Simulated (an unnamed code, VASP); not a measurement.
# AlN: VASP beside the unnamed code, part 2 of 2

One calculation is typed for both programs; each brings its own data sets. How far apart do they land? The structure shown is the end of the unnamed-code relaxation below.

VASP 6.6.1 and the unnamed code.

So far. Step 3 (VASP: single point, PBEsol, pair 1): The run ends at a pressure of -0.14 GPa.

**6. VASP: single point, PBEsol, pair 2**

Level of this step: PBEsol; plane waves and PAW (Al, N) (VASP).

The same cell, functional, mesh and smearing now go to VASP, with its own data sets.

Contents of INCAR:

```
SYSTEM = AlN
PREC = Accurate
ENCUT = 600
EDIFF = 1E-06
NELM = 120
ISMEAR = -1
SIGMA = 0.02
LREAL = .FALSE.
ALGO = Normal
GGA = PS
NBANDS = 14
LORBIT = 11
LWAVE = .FALSE.
LCHARG = .FALSE.
ISIF = 2
LASPH = .TRUE.
GGA_COMPAT = .FALSE.
EFERMI = MIDGAP
```

Contents of POSCAR:

```
AlN
1.0
    2.8027029800      0.0000000000      0.0000000000
    0.0000000000      2.8027029800      0.0000000000
    0.0000000000      0.0000000000      4.1080534980
Al N
2 2
Direct
    0.0000000000      0.0000000000      0.0000000000
    0.5000000000      0.5000000000      0.5000000000
    0.0000000000      0.0000000000      0.5000000000
    0.5000000000      0.5000000000      0.0000000000
```

Contents of KPOINTS:

```
Automatic mesh
0
Gamma
10 10 7
0 0 0
```

The projector-augmented-wave data sets are Al and N (PBE family, release 64).

The run is started by

```
mpirun -np 1 vasp_std
```

Numbers of over 12 decimals in the logs are rounded to 6 here.

The log of the run:

```text
[banner, memory and clock lines left out]
running    1 mpi-ranks, on    1 nodes
[...]
[... a notice as in an earlier step ...]

 LDA part: xc-table for (Slater+PW92), standard interpolation
 POSCAR, INCAR and KPOINTS ok, starting setup
[...]
entering main loop
       N       E                     dE             d eps       ncg     rms          rms(c)
DAV:   1     0.481349888301E+02    0.48135E+02   -0.81397E+03  2392   0.115E+03
DAV:   2    -0.308917889187E+02   -0.79027E+02   -0.72780E+02  3198   0.241E+02
DAV:   3    -0.341364783060E+02   -0.32447E+01   -0.32339E+01  3282   0.498E+01
DAV:   4    -0.341559584410E+02   -0.19480E-01   -0.19478E-01  2526   0.436E+00
[...]
DAV:  10    -0.308558147877E+02   -0.16973E-03   -0.13926E-03  2890   0.283E-01    0.158E-01
DAV:  11    -0.308557073986E+02    0.10739E-03   -0.27556E-04  2952   0.134E-01    0.268E-02
DAV:  12    -0.308557072151E+02    0.18351E-06   -0.87160E-06  2982   0.275E-02
   1 F= -.30855707E+02 E0= -.30855707E+02  d E =0.000000E+00
```

Parts of OUTCAR (step 6):

```text
  Total        2.2545475      2.2545475     -0.0399639      0.0000000      0.0000000      0.0000000
  in kB      111.9385641    111.9385641     -1.9842116      0.0000000      0.0000000      0.0000000
  external PRESSURE =      73.9643055 kB  Pullay stress =       0.0000000 kB

 POSITION                                       TOTAL-FORCE (eV/Angst)
 -----------------------------------------------------------------------------------
      0.00000      0.00000      0.00000         0.000000      0.000000     -0.000000
      1.40135      1.40135      2.05403         0.000000      0.000000     -0.000000
      0.00000      0.00000      2.05403         0.000000      0.000000     -0.000000
      1.40135      1.40135      0.00000        -0.000000     -0.000000      0.000000
 -----------------------------------------------------------------------------------
    total drift:                                0.000000     -0.000000     -0.000000

  FREE ENERGIE OF THE ION-ELECTRON SYSTEM (eV)
  ---------------------------------------------------
  free  energy   TOTEN  =       -30.8557072151 eV

  energy  without entropy=      -30.8557072151  energy(sigma->0) =      -30.85570722

[... 1 part as in an earlier step ...]

[... 2 further parts left out ...]
[key lines of the parts left out:]
E-fermi :  12.6170
```

The run ends at a pressure of 7.40 GPa.

**7. Side by side**

Both answers:

| quantity | unnamed code | VASP | difference |
| --- | --- | --- | --- |
| pressure (GPa) | 7.50 | 7.40 | +0.10 |
| gap on the k mesh (eV) | 4.531 | 4.526 | +0.005 |

A gap on the mesh is an upper bound, since the band edges may lie between its points.

**8. The unnamed code: relaxation, PBEsol**

This run makes the geometry at which the two programs are then compared. The cell compared in this pair holds 32.67 Å³, against 32.27 Å³ for the pair before.

The structure compared here is the end of the unnamed-code relaxation.

Contents of input.yaml:

```yaml
crystal:
  lattice:
    - [2.83130199, 0.0, 0.0]
    - [0.0, 2.83130199, 0.0]
    - [0.0, 0.0, 4.06877706]
  atoms:
    - { symbol: Al, position: [0.0, 0.0, 0.0] }
    - { symbol: Al, position: [0.5, 0.5, 0.5] }
    - { symbol: "N", position: [0.0, 0.0, 0.5] }
    - { symbol: "N", position: [0.5, 0.5, 0.0] }
kpoints:
  mp_grid: { grid: [10, 10, 7] }
scf:
  occupations: { method: fermi_dirac, width: 0.02 }
hamiltonian:
  xc: pbesol
  pseudopotentials: { kind: paw, paw: { folder: soft_1 }, xc_functional: pbe }
basis:
  ecutwfc: 600
output:
  forces: true
  stress: true
relax:
  f_tol: 0.005
  max_steps: 70
  cell: { stress_tol: 0.02, p_target: 0, fix: [a, b, alpha, beta, gamma] }
```

The run is started by

```
dft run input.yaml --threads 8 --pin off --max-ram 18432MiB --backend cpu --events-out ev --progress --plain --runs-dir out
```

The log of the run:

```text
[...]
Crystal: 4 atoms, lattice volume = 32.616 Å³
Basis set: ecut = 600 eV, 1065 PW (Γ), exchange–correlation on 48×48×72 points (8 copies of the dense FFT grid, shifted against one another)
Bands: 12, of which v1, the nominal top of the filled ones, is band 8 counted from 1 (7 counted from 0)
Symmetry: 32 space group operations
[...]
k-points: 84 of 700
[...]
0.000000       0.000000      -0.005907
  P = ⅓ Tr σ = 3.5154 GPa (35.154 kbar)
--- Relaxed structure (3 steps of the walk, 3 accepted, 1 SCFs on fresh bases) ---
[...]
cell:  # Å, volume = 32.6698 Å³
    - [2.83130199, 0, 0.0]
    - [0, 2.83130199, 0.0]
    - [0.0, 0.0, 4.075437]
  atoms:
    - { symbol: Al, position: [0, 0, 0] }
    - { symbol: Al, position: [0.5, 0.5, 0.500000] }
    - { symbol: N, position: [0, 0, 0.500000] }
    - { symbol: N, position: [0.5, 0.5, 0] }
[key lines of the parts left out:]
SCF converged after 5 iterations
Free energy (F): -1811.508572 eV
Fermi energy:    13.643370 eV
```

Together with a second run for the bands (not shown), it took 4 s on 8 threads of Arm Neoverse N1, shared host.

**9. VASP: single point, PBEsol, pair 3**

The same cell, functional, mesh and smearing now go to VASP, with its own data sets.

INCAR is that of step 6.

Contents of POSCAR:

```
AlN
1.0
    2.8313019900      0.0000000000      0.0000000000
    0.0000000000      2.8313019900      0.0000000000
    0.0000000000      0.0000000000      4.0754374641
Al N
2 2
Direct
    0.0000000000      0.0000000000      0.0000000000
    0.5000000000      0.5000000000      0.5000000000
    0.0000000000      0.0000000000      0.5000000000
    0.5000000000      0.5000000000      0.0000000000
```

KPOINTS is that of step 6.

The run is started by

```
mpirun -np 1 vasp_std
```

The log of the run:

```text
[... set-up lines as in an earlier step ...]
 entering main loop
       N       E                     dE             d eps       ncg     rms          rms(c)
DAV:   1     0.504731445089E+02    0.50473E+02   -0.81904E+03  2392   0.116E+03
DAV:   2    -0.307412977728E+02   -0.81214E+02   -0.74406E+02  3248   0.239E+02
DAV:   3    -0.341280408054E+02   -0.33867E+01   -0.33741E+01  3258   0.494E+01
DAV:   4    -0.341483191467E+02   -0.20278E-01   -0.20275E-01  2508   0.443E+00
[...]
DAV:  10    -0.308904500655E+02   -0.19226E-03   -0.15843E-03  2908   0.304E-01    0.166E-01
DAV:  11    -0.308903291737E+02    0.12089E-03   -0.30467E-04  2904   0.141E-01    0.289E-02
DAV:  12    -0.308903288166E+02    0.35713E-06   -0.99575E-06  2988   0.293E-02
   1 F= -.30890329E+02 E0= -.30890329E+02  d E =0.000000E+00
```

Hardware: 1 MPI rank of Intel Xeon Platinum 8375C at 2.90GHz (Ice Lake), shared host.

Parts of OUTCAR (step 9):

```text
  Total        1.0528321      1.0528321     -0.0387005      0.0000000      0.0000000      0.0000000
  in kB       51.6324926     51.6324926     -1.8979293      0.0000000      0.0000000      0.0000000
  external PRESSURE =      33.7890186 kB  Pullay stress =       0.0000000 kB

 POSITION                                       TOTAL-FORCE (eV/Angst)
 -----------------------------------------------------------------------------------
      0.00000      0.00000      0.00000        -0.000000     -0.000000      0.000000
      1.41565      1.41565      2.03772         0.000000      0.000000     -0.000000
      0.00000      0.00000      2.03772        -0.000000     -0.000000      0.000000
      1.41565      1.41565      0.00000         0.000000      0.000000     -0.000000
 -----------------------------------------------------------------------------------
    total drift:                                0.000000     -0.000000     -0.000000

  FREE ENERGIE OF THE ION-ELECTRON SYSTEM (eV)
  ---------------------------------------------------
  free  energy   TOTEN  =       -30.8903288166 eV

  energy  without entropy=      -30.8903288166  energy(sigma->0) =      -30.89032882

[... 1 part as in an earlier step ...]

[... 2 further parts left out ...]
[key lines of the parts left out:]
E-fermi :  12.3840
```

The run ends at a pressure of 3.38 GPa.

**10. Differences**

The two programs side by side:

| quantity | unnamed code | VASP | difference |
| --- | --- | --- | --- |
| pressure (GPa) | 3.52 | 3.38 | +0.14 |
| gap on the k mesh (eV) | 4.535 | 4.530 | +0.005 |

A gap on the mesh is an upper bound, since the band edges may lie between its points.

**11. Outcome**

- difference in gap on the k mesh (single point, PBEsol, pair 1): 0.0043 eV
- difference in gap on the k mesh (single point, PBEsol, pair 2): 0.0054 eV
- difference in gap on the k mesh (single point, PBEsol, pair 3): 0.0050 eV

The difference in gap on the k mesh is 0.0054 eV (single point, PBEsol, pair 2), within the 0.08 eV picked in this series as the mark of a large difference. 4 further pairs of this series are not shown here. How closely two codes agree says nothing of how well the functional describes the real material.

[Lines on the potential files, build, host, timing and source positions are cut from VASP's logs without a mark.]

[Logs are printed without paths, hosts, clocks, repeated set-up lines and the standing remarks that a program may print on its own settings, such as how far it seeks lower states.]

[Hosts, paths, dates, database ids (printed as entryN), source tags and the programs' standing remarks are cut or masked in the printed files.]

[VASP runs that did not converge can be left out without a line of their own.]
